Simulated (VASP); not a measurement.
VASP runs on MnSb (NiAs type) share one base input (PBE GGA, plane waves, VASP's PBE PAW potentials (set 64)) and change the settings named in each case.

**POSCAR**
```
MnSb
1
    2.1063000000    -3.6482190000     0.0000000000
    2.1063000000     3.6482190000     0.0000000000
    0.0000000000     0.0000000000     5.9058000000
Mn Sb
2 2
Direct
  0.0000000000   0.0000000000   0.5000000000
  0.0000000000   0.0000000000   0.0000000000
  0.3333330000   0.6666670000   0.2500000000
  0.6666670000   0.3333330000   0.7500000000
```

**INCAR**
```
MAGMOM = 2*3.6 2*0.0
ISPIN = 2   ! spin-polarised
SYSTEM = MnSb
ISIF = 2
GGA = PE   ! PBE
ALGO = Normal   ! blocked Davidson
LCHARG = .FALSE.
LMAXMIX = 4
ENCUT = 400   ! plane-wave cut-off (eV)
LWAVE = .FALSE.
LREAL = .FALSE.   ! projection in real space or not
ISMEAR = 1
LORBIT = 10
EDIFF = 1E-6
SIGMA = 0.1
NELM = 100
LASPH = .TRUE.
PREC = Accurate
```

### KPOINTS
```
Automatic mesh
0
Gamma
8 8 5
0 0 0
```

POTCAR, in this order: Mn_pv Sb (PBE.64 set). Program: vasp_std.

```tsv
change	E(σ→0) (eV/atom)	pressure (GPa)	moment (μB)	−TS (eV)	plane waves
base run	-6.5485	-5.37	7.08	-0.0004	1663
ENCUT = 150	___	___	___	___	___
ENCUT = 350	-6.5505	-5.16	7.08	-0.0004	1367
ENCUT = 500	-6.5491	-5.04	7.08	-0.0004	2338
ENCUT = 550	-6.5491	-5.00	7.08	-0.0004	2674
ENCUT = 650	-6.5490	-5.04	7.08	-0.0004	3433
ENCUT = 700	-6.5491	-5.03	7.08	-0.0004	3846
ENCUT = 750	-6.5492	-5.01	7.08	-0.0004	4280
```

Q: What belongs in the gaps?

A: 
- ENCUT = 150, E(σ→0) (eV/atom): -0.6156
- ENCUT = 150, pressure (GPa): -341.01
- ENCUT = 150, moment (μB): 6.74
- ENCUT = 150, −TS (eV): -0.0025
- ENCUT = 150, plane waves: 384

The moments were started parallel, and other spin orders were not tried in this run. Unless said otherwise, spin-orbit coupling is left out, though it shifts the bands of the heavy elements here. The pressure carries a huge Pulay error at ENCUT = 150, and the rows at 350 and 400 eV are still slightly off the converged value.

The compound is MnSb in the NiAs type structure. The cell was not relaxed at this level: the converged pressure near -5 GPa shows that it is stretched and would shrink.
